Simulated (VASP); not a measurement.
# TiRuN2 (P4/mmm) in VASP: notebook

Runs on TiRuN2. Level: PBE. Tasks: relaxation of cell and atoms.

Everything below comes from runs of VASP 6.6.1. Logs are shortened: lines on timing, memory, paths and dates and some standing lists are left out, and cuts for length are marked.

## Step 1: Starting point

The structure is tetragonal, space group P4/mmm (No. 123). Conventional cell: a = 2.694 Å, b = 2.694 Å, c = 6.249 Å, α = 90.00°, β = 90.00°, γ = 90.00°. Around Ti (site symmetry 4/mmm) lie 8 N at 2.48 Å and 4 Ti at 2.69 Å. Ru (site symmetry 4/mmm) is surrounded by 8 N at 2.45 Å and 4 Ru at 2.69 Å. N (site symmetry 4mm) has 4 Ru at 2.45 Å and 4 Ti at 2.48 Å and 4 N at 2.69 Å as nearest neighbours.

The cell was built by a generator and needn't be a form met in nature.

## Step 2: Relaxation of cell and atoms, PBE

INCAR

```
PREC     = Normal         # precision mode
ENCUT    = 520            # plane-wave cutoff, eV
EDIFF    = 1E-4           # SCF threshold, eV
ISMEAR   = 0              # smearing method
SIGMA    = 0.15           # smearing width, eV
LREAL    = False          # projectors in reciprocal space
LASPH    = True           # aspherical terms in the spheres
NELM     = 60             # most SCF steps
ALGO     = Fast           # electronic algorithm
ISIF     = 3              # what is computed and relaxed
LWAVE    = False          # write WAVECAR
LCHARG   = False          # write CHGCAR
GGA      = PE             # functional
IBRION   = 2              # ionic algorithm
NSW      = 24             # ionic steps
EDIFFG   = -0.08          # ionic threshold
```

KPOINTS

```
Automatic mesh
0
Gamma
  6 6 3
```

POSCAR

```
TiRuN2
1.0
    2.6935041000      0.0000000000      0.0000000000
    0.0000000000      2.6935041000      0.0000000000
    0.0000000000      0.0000000000      6.2488809300
Ti Ru N
1 1 2
Direct
    0.5000000000      0.5000000000      0.0000000000
    0.5000000000      0.5000000000      0.5000000000
    0.0000000000      0.0000000000      0.7458919900
    0.0000000000      0.0000000000      0.2541080100
```

Potentials or basis: VASP PAW PBE potentials, release 64 (Ti_sv, Ru_pv, N).

Started as:

```
$ cat potpaw_PBE.64/Ti_sv/POTCAR potpaw_PBE.64/Ru_pv/POTCAR potpaw_PBE.64/N/POTCAR > POTCAR
$ mpirun -np 1 vasp_std > vasp.out
```

OUTCAR:

```text
PREC = Normal
   ENCUT = 520
   EDIFF = 1E-4
   ISMEAR = 0
   LREAL = False
   LASPH = True
   NELM = 60
   ISIF = 3
   GGA = PE
   IBRION = 2
   NSW = 24
   EDIFFG = -0.08

 ion  position               nearest neighbor table
   1  0.500  0.500  0.000-   2 3.12   2 3.12
   2  0.500  0.500  0.500-   3 2.45   4 2.45   3 2.45   4 2.45   3 2.45   4 2.45   3 2.45   4 2.45
                             1 3.12   1 3.12
   3  0.000  0.000  0.746-   2 2.45   2 2.45   2 2.45   2 2.45
   4  0.000  0.000  0.254-   2 2.45   2 2.45   2 2.45   2 2.45

  LATTYP: Found a simple tetragonal cell.
 ALAT       =     2.6935041000
 C/A-ratio  =     2.3199819633

  Lattice vectors:

 A1 = (   2.6935041000,   0.0000000000,   0.0000000000)
 A2 = (   0.0000000000,   2.6935041000,   0.0000000000)
 A3 = (   0.0000000000,   0.0000000000,   6.2488809300)

Analysis of symmetry for initial positions (statically):
=====================================================================
 Subroutine PRICEL returns:
 Original cell was already a primitive cell.

 Routine SETGRP: Setting up the symmetry group for a
 simple tetragonal supercell.

 Subroutine GETGRP returns: Found 16 space group operations
 (whereof 16 operations were pure point group operations)
 out of a pool of 16 trial point group operations.

The static configuration has the point symmetry D_4h.

Analysis of symmetry for dynamics (positions and initial velocities):
=====================================================================
 Subroutine PRICEL returns:
 Original cell was already a primitive cell.

 Routine SETGRP: Setting up the symmetry group for a
 simple tetragonal supercell.

 Subroutine GETGRP returns: Found 16 space group operations
 (whereof 16 operations were pure point group operations)
 out of a pool of 16 trial point group operations.

The dynamic configuration has the point symmetry D_4h.

 Subroutine INISYM returns: Found 16 space group operations
 (whereof 16 operations are pure point group operations),
 and found     1 'primitive' translations

----------------------------------------------------------------------------------------

                                     Primitive cell

  volume of cell :      45.3354

  direct lattice vectors                    reciprocal lattice vectors
     2.693504100  0.000000000  0.000000000     0.371263589  0.000000000  0.000000000
     0.000000000  2.693504100  0.000000000     0.000000000  0.371263589  0.000000000
     0.000000000  0.000000000  6.248880930     0.000000000  0.000000000  0.160028653

  length of vectors
     2.693504100  2.693504100  6.248880930     0.371263589  0.371263589  0.160028653

  position of ions in fractional coordinates (direct lattice)
     0.500000000  0.500000000  0.000000000
     0.500000000  0.500000000  0.500000000
     0.000000000  0.000000000  0.745891990
     0.000000000  0.000000000  0.254108010

  ion indices of the primitive-cell ions
   primitive index   ion index
                 1           1
                 2           2
                 3           3
                 4           4

----------------------------------------------------------------------------------------

 KPOINTS: Automatic mesh

Automatic generation of k-mesh.
 Grid dimensions read from file:
 generate k-points for:    6    6    3

 Generating k-lattice:

  Cartesian coordinates                     Fractional coordinates (reciprocal lattice)
     0.061877265  0.000000000  0.000000000     0.166666667  0.000000000  0.000000000
     0.000000000  0.061877265  0.000000000     0.000000000  0.166666667  0.000000000
     0.000000000  0.000000000  0.053342884     0.000000000  0.000000000  0.333333333

  Length of vectors
     0.061877265  0.061877265  0.053342884

  Shift w.r.t. Gamma in fractional coordinates (k-lattice)
     0.000000000  0.000000000  0.000000000

 Subroutine IBZKPT returns following result:
 ===========================================

 Found     20 irreducible k-points:

 Following reciprocal coordinates:
            Coordinates               Weight
  0.000000  0.000000  0.000000      1.000000
  0.166667  0.000000  0.000000      4.000000
  0.333333  0.000000  0.000000      4.000000
  0.500000  0.000000  0.000000      2.000000
  0.166667  0.166667  0.000000      4.000000
  0.333333  0.166667  0.000000      8.000000
[... 12 lines left out ...]
  0.500000  0.333333  0.333333      8.000000
  0.500000  0.500000  0.333333      2.000000
   k-points           NKPTS =     20   k-points in BZ     NKDIM =     20   number of bands    NBANDS=     22
   number of dos      NEDOS =    301   number of ions     NIONS =      4
   total plane-waves  NPLWV =   9216
   dimension x,y,z NGX =    16 NGY =   16 NGZ =   36
   dimension x,y,z NGXF=    32 NGYF=   32 NGZF=   72
   ions per type =               1   1   2
   NGX,Y,Z   is equivalent  to a cutoff of   9.88,  9.88,  9.58 a.u.
   NGXF,Y,Z  is equivalent  to a cutoff of  19.75, 19.75, 19.15 a.u.
 SYSTEM =  unknown system
   PREC   = normal    normal or accurate (medium, high low for compatibility)
   ISTART =      0    job   : 0-new  1-cont  2-samecut
   ICHARG =      2    charge: 1-file 2-atom 10-const
   ISPIN  =      1    spin polarized calculation?
   LNONCOLLINEAR =      F non collinear calculations
   LSORBIT =      F    spin-orbit coupling
   LASPH  =      T    aspherical Exc in radial PAW
   ENCUT  =  520.0 eV  38.22 Ry    6.18 a.u.   5.01  5.01 11.62*2*pi/ulx,y,z
   NELM   =     60;   NELMIN=  2; NELMDL= -5     # of ELM steps
   EDIFF  = 0.1E-03   stopping-criterion for ELM
   LREAL  =      F    real-space projection
   EDIFFG = -.8E-01   stopping-criterion for IOM
   NSW    =     24    number of steps for IOM
   IBRION =      2    ionic relax: 0-MD 1-quasi-New 2-CG
   NFREE  =      1    steps in history (QN), initial steepest desc. (CG)
   ISIF   =      3    stress and relaxation
   ISYM   =      2    0-nonsym 1-usesym 2-fastsym
   POTIM  = 0.5000    time-step for ionic-motion
   TEBEG  =    0.0;   TEEND  =   0.0 temperature during run
   PSTRESS=    0.0 pullay stress
   NELECT =      36.0000    total number of electrons
   NUPDOWN=      -1.0000    fix difference up-down
   EMIN   =  10.00;   EMAX   =-10.00  energy-range for DOS
   EFERMI =   0.00;   METHOD = LEGACY
   ISMEAR =     0;   SIGMA  =   0.15  broadening in eV -4-tet -1-fermi 0-gaus
   EFERMI_NEDOS =   21; number of points for ismear=-14 and -15
   IALGO  =     68    algorithm
   IMIX   =      4    mixing-type and parameters
     AMIX     =   0.40;   BMIX     =  1.00
     AMIX_MAG =   1.60;   BMIX_MAG =  1.00
  volume/ion in A,a.u.               =      11.33        76.48
  Fermi-wavevector in a.u.,A,eV,Ry     =   1.515991  2.864807 31.269280  2.298227
  Thomas-Fermi vector in A             =   2.625440
   LORBIT       =      0    0 simple, 1 ext, 2 COOP (PROOUT), +10 PAW based schemes
   GGA     = PE    functional components
   LHFCALC =     F    Hartree Fock is set to
   AEXX    =    0.0000 exact exchange contribution
   IVDW    =     0    specifies the selected vdW correction
   LEPSILON=     F    determine dielectric tensor
   LRPA    =     F    only Hartree local field effects (RPA)
 conjugate gradient relaxation of ions
 non-spin polarized calculation
 RMM-DIIS sequential band-by-band and
 Gauss-broadening in eV      SIGMA  =   0.15
  energy-cutoff  :      520.00
  volume of cell :       45.34
 maximum number of plane-waves:      1237
   NGX = 11   NGY = 11   NGZ = 23

--------------------------------------- Ionic step        1  -------------------------------------------

 number of electron      36.0000043 magnetization

 Free energy of the ion-electron system (eV)
  ---------------------------------------------------
  ext. energy  EPLUGINS =         0.00000000
  ---------------------------------------------------
  free energy    TOTEN  =       -31.11986983 eV

  energy without entropy =      -31.07195034  energy(sigma->0) =      -31.09591008

 E-fermi :   9.0128     XC(G=0): -12.6272

 val. band max:        9.0066122807   @ k =   0.3333   0.1667   0.3333
 cond. band min:       9.0983931058   @ k =   0.5000   0.5000   0.3333
 fundamental gap:      0.0917808251
 Fermi energy:         9.0127561814

 k-point     1 :       0.0000    0.0000    0.0000
  band No.  band energies     occupation
      1     -48.3216      2.00000
      2     -34.1533      2.00000
      3     -33.9906      2.00000
      4     -33.9906      2.00000
      5     -24.6595      2.00000
      6     -24.1405      2.00000
[... 596 lines left out ...]
  FREE ENERGIE OF THE ION-ELECTRON SYSTEM (eV)
  ---------------------------------------------------
  free  energy   TOTEN  =       -32.7773773836 eV

  energy  without entropy=      -32.7290494481  energy(sigma->0) =      -32.75321342

[... ionic steps 4 to 8 ...]

--------------------------------------- Ionic step        9  -------------------------------------------

 number of electron      36.0000025 magnetization

------------------------ aborting loop because EDIFF is reached ----------------------------------------

  FORCE on cell =-STRESS in cart. coord.  units (eV):
  Direction    XX          YY          ZZ          XY          YZ          ZX
  --------------------------------------------------------------------------------------
  -------------------------------------------------------------------------------------
  Total       -0.2138002     -0.2138002     -0.4005058      0.0000000      0.0000000      0.0000000
  in kB       -9.1140788     -9.1140788    -17.0731453      0.0000000      0.0000000      0.0000000
  external PRESSURE =     -11.7671010 kB  Pullay stress =       0.0000000 kB
[... 61 lines left out ...]
  energy  without entropy=      -32.8445969397  energy(sigma->0) =      -32.86767167

--------------------------------------- Ionic step       11  -------------------------------------------

 number of electron      36.0000025 magnetization

 Free energy of the ion-electron system (eV)
  ---------------------------------------------------
  ext. energy  EPLUGINS =         0.00000000
  ---------------------------------------------------
  free energy    TOTEN  =       -32.89278459 eV

  energy without entropy =      -32.84515156  energy(sigma->0) =      -32.86896807

 E-fermi :  11.9691     XC(G=0): -13.7267

 val. band max:       11.9433297713   @ k =   0.3333   0.1667   0.3333
 cond. band min:      12.0060564064   @ k =   0.1667   0.0000   0.3333
 fundamental gap:      0.0627266351
 Fermi energy:        11.9690882947

 k-point     1 :       0.0000    0.0000    0.0000
  band No.  band energies     occupation
      1     -45.2291      2.00000
      2     -31.7067      2.00000
      3     -31.4851      2.00000
      4     -31.4851      2.00000
      5     -21.6212      2.00000
      6     -21.0534      2.00000
[... 520 lines left out ...]
  FREE ENERGIE OF THE ION-ELECTRON SYSTEM (eV)
  ---------------------------------------------------
  free  energy   TOTEN  =       -32.8927845885 eV

  energy  without entropy=      -32.8451515570  energy(sigma->0) =      -32.86896807

 reached required accuracy - stopping structural energy minimisation
```

It took 48 s on 1 thread of Intel Xeon 6975P-C (Granite Rapids), shared host; peak memory 0.14 GiB.

What came out:

* Free energy: -32.8928 eV
* Relaxed volume: 9.36 Å³/atom
* Relaxed cell: a = 2.667 Å, b = 2.667 Å, c = 5.264 Å, α = 90.00°, β = 90.00°, γ = 90.00°
* Space group after relaxing (to 0.05 Å): P4/mmm (No. 123)
* Energy gained by relaxing: 443.2 meV/atom
* Ionic steps: 11
* Pressure after relaxing: 0.0 GPa
* Largest force after relaxing: 0.041 eV/Å
* Band gap on the k mesh: none (metal or under the smearing width)

Forces in eV/Å, atoms in the order of the input:
```
Ti   0.000  0.000  0.000
Ru   0.000  0.000  0.000
N    0.000  0.000  0.041
N    0.000  0.000 -0.041
```

Step by step:
```csv
step,energy change (eV),largest force (eV/Å),pressure (GPa),volume (Å³)
1,0.0000,0.1024,-30.74,45.34
2,-0.8214,0.6712,61.20,32.12
3,-1.6575,0.2714,6.60,36.70
4,-1.6615,0.2738,7.29,36.54
5,-1.6617,0.2815,8.79,36.35
6,-1.7247,0.2847,-1.21,37.70
7,-1.7655,0.2670,1.94,37.19
8,-1.7701,0.1098,-1.35,37.71
9,-1.7709,0.1428,-1.18,37.58
10,-1.7709,0.1547,-1.02,37.55
11,-1.7729,0.0412,0.02,37.44
```

Final structure:
```xyz
4
Lattice="2.6669 0.0000 0.0000 0.0000 2.6669 0.0000 0.0000 0.0000 5.2635" Properties=species:S:1:pos:R:3 pbc="T T T"
Ti    1.3334    1.3334    5.2635
Ru    1.3334    1.3334    2.6318
N     0.0000    0.0000    3.9530
N     0.0000    0.0000    1.3105
```

Levels at points of the mesh, in eV from the Fermi level:
```
           k point  band 14  band 15  band 16  band 17  band 18  band 19  band 20  band 21  band 22
(0.00, 0.00, 0.00)    -4.04    -1.64    -1.64    -1.64    -1.44    -0.17     1.30     1.30     2.72
(0.50, 0.00, 0.00)    -4.23    -3.80    -1.67    -1.25    -0.72    -0.20     0.34     1.57     2.58
(0.50, 0.50, 0.00)    -5.35    -3.20    -0.59    -0.24    -0.24     0.36     1.46     3.42     4.29
```

Caveat: the k mesh is coarse (spacing up to 0.39 Å⁻¹), so the values aren't converged; the volume moved by over 15 % at a fixed basis, so the end points are rough; the relaxation stopped at a loose force limit of 0.08 eV/Å, so its end isn't a converged minimum.

## Step 3: Relaxation of cell and atoms, PBE

This run uses another cell than the first one, of 11.71 Å³/atom, 1.033 times its volume.

INCAR is that of step 2.

KPOINTS

```
Automatic mesh
0
Gamma
  6 6 6
```

POSCAR

```
TiRuN2
1.0
    1.4988574400      0.8653657500      6.0174353500
   -1.4988574400      0.8653657500      6.0174353500
    0.0000000000     -1.7307314900      6.0174353500
Ti Ru N
1 1 2
Direct
    0.5000000000      0.5000000000      0.5000000000
    0.0000000000      0.0000000000      0.0000000000
    0.8890000000      0.8890000000      0.8890000000
    0.1110000000      0.1110000000      0.1110000000
```

Potentials or basis: VASP PAW PBE potentials, release 64 (Ti_sv, Ru_pv, N).

Started as:

```
$ cat potpaw_PBE.64/Ti_sv/POTCAR potpaw_PBE.64/Ru_pv/POTCAR potpaw_PBE.64/N/POTCAR > POTCAR
$ mpirun -np 1 vasp_std > vasp.out
```

Run time: 1.8 min. Hardware: 1 thread of Intel Xeon 6975P-C (Granite Rapids), shared host; peak memory 0.24 GiB.

Results (log left out):

```yaml
Free_energy: -35.0278 eV
Relaxed_volume: 11.62 Å³/atom
Relaxed_cell: a = 6.275 Å, b = 6.275 Å, c = 6.275 Å, α = 27.49°, β = 27.49°, γ = 27.49°
Space_group_after_relaxing_to_0.05_Å: R-3m (No. 166)
Energy_gained_by_relaxing: 66.7 meV/atom
Ionic_steps: 7
Pressure_after_relaxing: -0.5 GPa
Largest_force_after_relaxing: 0.030 eV/Å
Band_gap_on_the_k_mesh: none (metal or under the smearing width)
```

Forces on the atoms (eV/Å):
```
Ti   0.000  0.000  0.000
Ru   0.000  0.000  0.000
N    0.000  0.000 -0.030
N    0.000  0.000  0.030
```

Stress tensor (GPa, compression positive):
```
-0.82  0.00  0.00
 0.00 -0.82  0.00
 0.00  0.00  0.22
```

Step by step:
```
step  energy change (eV)  largest force (eV/Å)  pressure (GPa)  volume (Å³)
   1              0.0000                2.6239           -0.23        46.83
   2             -0.0722                2.1021            5.83        46.68
   3             -0.2327                0.3099            1.03        46.75
   4             -0.2329                0.2497            0.90        46.75
   5             -0.2537                0.1429           -2.20        47.15
   6             -0.2545                0.1261           -2.76        47.22
   7             -0.2667                0.0298           -0.47        46.47
```

Final structure:
```xyz
4
Lattice="1.4910 0.8609 6.0338 -1.4910 0.8609 6.0338 0.0000 -1.7217 6.0338" Properties=species:S:1:pos:R:3 pbc="T T T"
Ti    0.0000    0.0000    9.0506
Ru    0.0000    0.0000    0.0000
N     0.0000    0.0000   16.1949
N     0.0000    0.0000    1.9064
```

Levels at points of the mesh, in eV from the Fermi level:
```csv
k point,band 15,band 16,band 17,band 18,band 19,band 20,band 21,band 22
"(0.00, 0.00, 0.00)",-1.63,-1.63,-0.55,-0.55,-0.33,-0.33,1.49,1.49
"(0.50, 0.00, 0.00)",-3.40,-3.12,0.07,0.77,0.80,0.98,2.73,3.02
"(0.50, 0.50, 0.00)",-2.13,-1.64,-1.48,-0.22,0.77,0.86,2.73,3.01
"(0.50, 0.50, 0.50)",-2.33,-2.33,-1.62,-1.62,1.40,1.40,1.66,1.66
```

Caveat: the k mesh is coarse (spacing up to 0.41 Å⁻¹), so the values aren't converged; the relaxation stopped at a loose force limit of 0.08 eV/Å, so its end isn't a converged minimum.

## Step 4: Relaxation of cell and atoms, PBE

This run uses another cell than the first one, of 11.71 Å³/atom, 1.033 times its volume.

INCAR is that of step 3.

KPOINTS

```
Automatic mesh
0
Gamma
  5 5 3
```

POSCAR

```
TiRuN2
1.0
    3.2521607700      0.0000000000      0.0000000000
   -1.6260803800      2.8164538400      0.0000000000
    0.0000000000      0.0000000000      5.1141780700
Ti Ru N
1 1 2
Direct
    0.0000000000      0.0000000000      0.9879934800
    0.3333333300      0.6666666700      0.3722658200
    0.3333333300      0.6666666700      0.7524349100
    0.6666666700      0.3333333300      0.2593057800
```

Started as:

```
$ cat potpaw_PBE.64/Ti_sv/POTCAR potpaw_PBE.64/Ru_pv/POTCAR potpaw_PBE.64/N/POTCAR > POTCAR
$ mpirun -np 1 vasp_std > vasp.out
```

It took 60 s on 1 thread of Intel Xeon 6975P-C (Granite Rapids), shared host; peak memory 0.13 GiB.

Results (log left out):

| Property | Result |
| --- | --- |
| Free energy | -36.1312 eV |
| Relaxed volume | 10.77 Å³/atom |
| Relaxed cell | a = 3.067 Å, b = 3.067 Å, c = 5.286 Å, α = 90.00°, β = 90.00°, γ = 120.00° |
| Space group after relaxing (to 0.05 Å) | P3m1 (No. 156) |
| Energy gained by relaxing | 247.6 meV/atom |
| Ionic steps | 16 |
| Pressure after relaxing | 0.1 GPa |
| Largest force after relaxing | 0.034 eV/Å |
| Band gap on the k mesh | none (metal or under the smearing width) |

Forces on the atoms (eV/Å):
```
Ti   0.000  0.000  0.034
Ru   0.000  0.000 -0.013
N    0.000  0.000 -0.014
N    0.000  0.000 -0.008
```

Stress tensor (GPa, compression positive):
```
-0.04  0.00  0.00
 0.00 -0.04  0.00
 0.00  0.00  0.46
```

The path:
| step | energy change (eV) | largest force (eV/Å) | pressure (GPa) | volume (Å³) |
| --- | --- | --- | --- | --- |
| 1 | 0.0000 | 2.8580 | -7.99 | 46.84 |
| 2 | -0.7775 | 1.0262 | 5.58 | 42.99 |
| 3 | -0.7914 | 0.9570 | 8.39 | 42.51 |
| 4 | -0.8322 | 0.5185 | -9.14 | 45.34 |
| 5 | -0.8730 | 0.3748 | -2.65 | 44.12 |
| 6 | -0.9131 | 0.4323 | -0.98 | 43.68 |
| 7 | -0.8853 | 1.5025 | 5.03 | 42.29 |
| 8 | -0.9437 | 0.8524 | 0.43 | 43.28 |
| 9 | -0.9444 | 1.1465 | 2.48 | 42.79 |
| 10 | -0.9512 | 1.0071 | 1.39 | 43.04 |
| 11 | -0.9675 | 0.6938 | 0.39 | 43.02 |
| 12 | -0.9677 | 0.6639 | 0.29 | 43.02 |
| 13 | -0.9798 | 0.4168 | 0.10 | 43.06 |
| 14 | -0.9896 | 0.1249 | -0.41 | 43.14 |
| 15 | -0.9898 | 0.1219 | -0.38 | 43.15 |
| 16 | -0.9905 | 0.0344 | 0.13 | 43.07 |

Final structure:
```
Ti Ru N
1.0
     3.06719    0.00000    0.00000
    -1.53360    2.65627    0.00000
     0.00000    0.00000    5.28628
Ti Ru N
1 1 2
Direct
  0.00000 0.00000 0.96093
  0.33333 0.66667 0.40388
  0.33333 0.66667 0.78701
  0.66667 0.33333 0.22019
```

Levels at points of the mesh, in eV from the Fermi level:
```tsv
k point	band 16	band 17	band 18	band 19	band 20	band 21
(0.00, 0.00, 0.00)	-2.28	-2.28	0.18	0.52	0.52	1.42
```

Caveat: the k mesh is coarse (spacing up to 0.45 Å⁻¹), so the values aren't converged; the relaxation stopped at a loose force limit of 0.08 eV/Å, so its end isn't a converged minimum.

[end of part 1 of 2]
